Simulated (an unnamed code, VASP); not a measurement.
# Cross-check of Hf16In14O53 (amorphous 30In2O3-70HfO2 (mol %)) between VASP and the unnamed code, part 2 of 2

Aim: how closely do two programs agree when they are given the same cell, functional and k mesh? Of the first pair: The structure shown is the start of the unnamed-code relaxation below; VASP solves that cell, so the two are compared at the walk's first step.

VASP 6.6.1 and the unnamed code.

So far: Starting point; the unnamed code: relaxation, revPBE; VASP: single point, revPBE, start cell, pair 1.

## 4. Differences

Known differences besides the potentials themselves: the data sets hold 916 valence electrons in the unnamed code (on its PAW soft_1 files) and 660 in VASP; the cutoff is 420 eV in the unnamed code and 520 eV in VASP (PREC = Accurate, projectors in real space); the unnamed code makes its cores anew for this functional, VASP keeps those of its PBE data sets. Total energies have different zeros and are not compared.

Forces on 9 of the 83 atoms, those with the largest forces and the largest differences (eV/Å; atoms numbered as in POSCAR):

```tsv
atom	unnamed code x, y, z	VASP x, y, z
Hf20	-0.191, -0.259, -0.071	-0.259, -0.376, -0.111
O39	0.162, 0.061, -0.257	0.261, 0.175, -0.363
O53	0.251, -0.124, 0.046	0.355, -0.185, 0.099
O58	-0.049, 0.190, -0.156	-0.077, 0.307, -0.267
O60	0.060, 0.195, -0.118	0.109, 0.353, -0.204
O62	-0.106, -0.108, 0.262	-0.074, -0.231, 0.370
O75	-0.213, 0.000, 0.058	-0.345, 0.046, 0.193
O78	0.151, -0.196, -0.149	0.344, -0.216, -0.161
O83	-0.199, 0.071, 0.098	-0.368, 0.128, 0.003
```

The forces differ by 70 meV/Å r.m.s., which is 45.0 % of the r.m.s. force of 0.155 eV/Å (both taken over all components).

## 5. The unnamed code: relaxation, revPBE

This run makes the geometry at which the two programs are then compared.

The structure compared here is the end of the unnamed-code relaxation.

This is the run of step 2 again, met here at its other cell.

## 6. VASP: single point, revPBE, relaxed atoms in a fixed cell, pair 2

The same cell, functional, mesh and smearing now go to VASP, with its own data sets.

INCAR

```
SYSTEM = Hf16In14O53
PREC = Accurate
ENCUT = 600
EDIFF = 1E-06
NELM = 120
ISMEAR = 0
SIGMA = 0.025
LREAL = Auto
ALGO = Normal
GGA = RE
NBANDS = 392
LASPH = .TRUE.
LORBIT = 11
LWAVE = .FALSE.
LCHARG = .FALSE.
ISIF = 2
GGA_COMPAT = .FALSE.
EFERMI = MIDGAP
NCORE = 2
```

POSCAR

```
Hf16In14O53
1.0
   10.4138900000      0.0233300000     -0.1052100000
    0.0233300000     10.2615100000     -0.0213500000
   -0.1052100000     -0.0213500000     10.7977500000
In Hf O
14 16 53
Direct
    0.2990500000      0.6810200000      0.8066900000
    0.4255100000      0.2940900000      0.7218300000
    0.3006300000      0.6572800000      0.2495100000
    0.7727200000      0.7230600000      0.8452800000
    0.0366300000      0.8804700000      0.3491300000
    0.9504800000      0.2133100000      0.8939000000
    0.0606800000      0.1923600000      0.1891700000
    0.1114500000      0.4511800000      0.3866200000
    0.2450700000      0.0594100000      0.8948000000
    0.9885100000      0.9124600000      0.0390400000
    0.2659700000      0.4051000000      0.9730300000
    0.5149300000      0.5535300000      0.5256400000
    0.5649500000      0.1036200000      0.4562100000
    0.6506800000      0.7420300000      0.3245600000
    0.6402500000      0.9808700000      0.7105200000
    0.7517400000      0.4040600000      0.7715000000
    0.0560200000      0.5189900000      0.7564000000
    0.5759800000      0.1853800000      0.9895100000
    0.3312600000      0.0372600000      0.2178500000
    0.4835000000      0.8416000000      0.0104200000
    0.2177800000      0.1240300000      0.5529400000
    0.3451600000      0.8310100000      0.5122200000
    0.8672500000      0.6122300000      0.5158900000
    0.5774100000      0.5281700000      0.0438100000
    0.9712600000      0.5471700000      0.0764300000
    0.0177200000      0.8901900000      0.6783000000
    0.4248000000      0.3481000000      0.2700300000
    0.7787200000      0.0408100000      0.2275200000
    0.8981600000      0.2062100000      0.5079600000
    0.7631100000      0.4095100000      0.2870400000
    0.8895500000      0.8722900000      0.2090200000
    0.6525400000      0.0292200000      0.0797200000
    0.2482100000      0.4627500000      0.7686600000
    0.5980900000      0.7073300000      0.1276100000
    0.4019600000      0.2204200000      0.5355700000
    0.7587400000      0.2103500000      0.3339000000
    0.9387400000      0.4332600000      0.9040000000
    0.9152300000      0.7218000000      0.9917900000
    0.6673600000      0.9442400000      0.3455100000
    0.6736800000      0.5464400000      0.8833300000
    0.4576300000      0.7104900000      0.3858300000
    0.5794000000      0.4399900000      0.3618500000
    0.0429500000      0.9964300000      0.8637400000
    0.1007900000      0.5945500000      0.2204200000
    0.1430300000      0.2335000000      0.9799800000
    0.9076000000      0.1135900000      0.0724400000
    0.0921100000      0.7143800000      0.7568800000
    0.5828800000      0.3332700000      0.1305100000
    0.7347600000      0.2585400000      0.8986000000
    0.5870800000      0.4095000000      0.6627400000
    0.2148700000      0.9217200000      0.6238300000
    0.3850400000      0.4914800000      0.1345300000
    0.5433600000      0.1160100000      0.8035800000
    0.1354800000      0.5600800000      0.9668000000
    0.3238200000      0.8683000000      0.8932300000
    0.2963600000      0.0134000000      0.4071200000
    0.8534100000      0.5761900000      0.7119600000
    0.3821400000      0.6783800000      0.6286600000
    0.2587400000      0.2370800000      0.2221400000
    0.3757200000      0.8474400000      0.1719500000
    0.8262600000      0.8889900000      0.7344600000
    0.8134700000      0.6092000000      0.3318400000
    0.0170700000      0.0684900000      0.5980500000
    0.9538300000      0.7963000000      0.5164800000
    0.7734100000      0.4981300000      0.1143200000
    0.4517700000      0.3415200000      0.9178200000
    0.0992000000      0.2633600000      0.4739400000
    0.4417300000      0.6548700000      0.9491900000
    0.4047200000      0.0692000000      0.0325400000
    0.7277900000      0.1125900000      0.5832900000
    0.2014700000      0.7713700000      0.3896900000
    0.2574500000      0.1722800000      0.7342600000
    0.3137900000      0.4729200000      0.3778400000
    0.9605900000      0.0783400000      0.3475300000
    0.0525000000      0.5327800000      0.5622800000
    0.9719600000      0.3771500000      0.2268500000
    0.9095800000      0.2954700000      0.7007100000
    0.6809000000      0.6721900000      0.5328400000
    0.5087700000      0.9387900000      0.5775700000
    0.6133800000      0.8541900000      0.8602100000
    0.8481100000      0.4032900000      0.4690600000
    0.1427000000      0.9902600000      0.1608800000
    0.4843300000      0.1521500000      0.2846300000
```

KPOINTS

```
Automatic mesh
0
Gamma
1 1 1
0 0 0
```

The projector-augmented-wave data sets are In_d, Hf_pv and O (PBE family, release 64).

Command:

```sh
$ mpirun -np 8 vasp_gam
```

Numbers of over 12 decimals in the logs are rounded to 6 here.

The program printed:

```text
[banner, memory and clock lines left out]
running    8 mpi-ranks, on    1 nodes
[...]
[... a notice as in an earlier step ...]

 LDA part: xc-table for (Slater+PW92), standard interpolation
 POSCAR, INCAR and KPOINTS ok, starting setup
[...]
entering main loop
       N       E                     dE             d eps       ncg     rms          rms(c)
DAV:   1     0.145322162024E+05    0.14532E+05   -0.34478E+05   784   0.246E+03
DAV:   2     0.264450560801E+04   -0.11888E+05   -0.11400E+05   832   0.753E+02
DAV:   3    -0.280314785839E+03   -0.29248E+04   -0.27087E+04   824   0.315E+02
DAV:   4    -0.750391044475E+03   -0.47008E+03   -0.46024E+03  1056   0.124E+02
[...]
DAV:  17    -0.639649100919E+03   -0.41212E-04   -0.12092E-04  1064   0.255E-02    0.338E-02
DAV:  18    -0.639649102191E+03   -0.12726E-05   -0.21048E-05  1064   0.121E-02    0.130E-02
DAV:  19    -0.639649101413E+03    0.77851E-06   -0.30226E-06   704   0.488E-03
   1 F= -.63964910E+03 E0= -.63964910E+03  d E =0.000000E+00
```

Parts of OUTCAR (step 6):

```text
  FREE ENERGIE OF THE ION-ELECTRON SYSTEM (eV)
  ---------------------------------------------------
  free  energy   TOTEN  =      -639.6491014127 eV

  energy  without entropy=     -639.6491014127  energy(sigma->0) =     -639.64910141
```

The run ends at a pressure of -4.28 GPa, with forces up to 0.20 eV/Å.

## 7. Comparison

What differs besides the data sets and the points named for the pairs above, as far as they apply: the data sets hold 916 valence electrons in the unnamed code (on its PAW soft_1 files) and 660 in VASP; the cutoff is 420 eV in the unnamed code and 600 eV in VASP (PREC = Accurate, projectors in real space). Total energies have different zeros and are not compared.

Compared:

```tsv
quantity	unnamed code	VASP	difference
pressure (GPa)	-2.85	-4.28	+1.43
gap on the k mesh (eV)	1.900	1.887	+0.013
```

Forces on 7 of the 83 atoms, those with the largest forces and the largest differences (eV/Å; atoms numbered as in POSCAR):

```tsv
atom	unnamed code x, y, z	VASP x, y, z
O39	0.011, 0.005, -0.008	0.117, 0.123, -0.113
O59	0.002, -0.007, -0.003	0.182, -0.037, 0.030
O68	0.002, 0.002, 0.001	0.139, 0.046, 0.134
O73	0.005, -0.003, -0.001	0.135, -0.103, -0.078
O75	-0.004, 0.004, 0.004	-0.133, 0.057, 0.139
O78	-0.004, 0.001, 0.001	0.199, -0.022, -0.008
O83	0.002, -0.006, -0.003	-0.167, 0.052, -0.100
```

The forces differ by 71 meV/Å r.m.s., where the r.m.s. force is 0.008 eV/Å in the unnamed code and 0.072 eV/Å in VASP: the atoms lie near their places of rest in the unnamed code, so a percentage would say little (all taken over all components). A gap on the mesh is an upper bound, since the band edges may lie between its points; neither run holds spin-orbit coupling, which can move the band edges of a compound of Hf.

## 8. Results

```yaml
r_m_s_force_difference_single_point_revpbe_start_cell_pair_1: 70 meV/Å
r_m_s_force_difference_single_point_revpbe_relaxed_atoms_in_a_fixed_cell_pair_2: 71 meV/Å
difference_in_pressure_single_point_revpbe_relaxed_atoms_in_a_fixed_cell_pair_2: 1.4 GPa
```

What this shows: The r.m.s. force difference is 71 meV/Å (single point, revPBE, relaxed atoms in a fixed cell, pair 2), beyond the 12 meV/Å picked in this series as the mark of a large difference. The data sets hold unlike numbers of valence electrons (916 in the unnamed code and 660 in VASP), so part of the differences may come from the potentials. What causes the difference of the single point, revPBE, start cell, pair 1 pair stays open here. By the marks of this series, far apart in the single point, revPBE, relaxed atoms in a fixed cell, pair 2 pair: the r.m.s. force difference, 71 meV/Å and the difference in pressure, 1.4 GPa. What causes the difference of the single point, revPBE, relaxed atoms in a fixed cell, pair 2 pair stays open here. How closely two codes agree says nothing of how well the functional describes the real material.

[Lines on the potential files, build, host, timing and source positions are cut from VASP's logs without a mark.]

[Logs are printed without paths, hosts, clocks, repeated set-up lines and the standing remarks that a program may print on its own settings, such as how far it seeks lower states.]

[Hosts, paths, dates, database ids (printed as entryN), source tags and the programs' standing remarks are cut or masked in the printed files.]

[VASP runs that did not converge can be left out without a line of their own.]
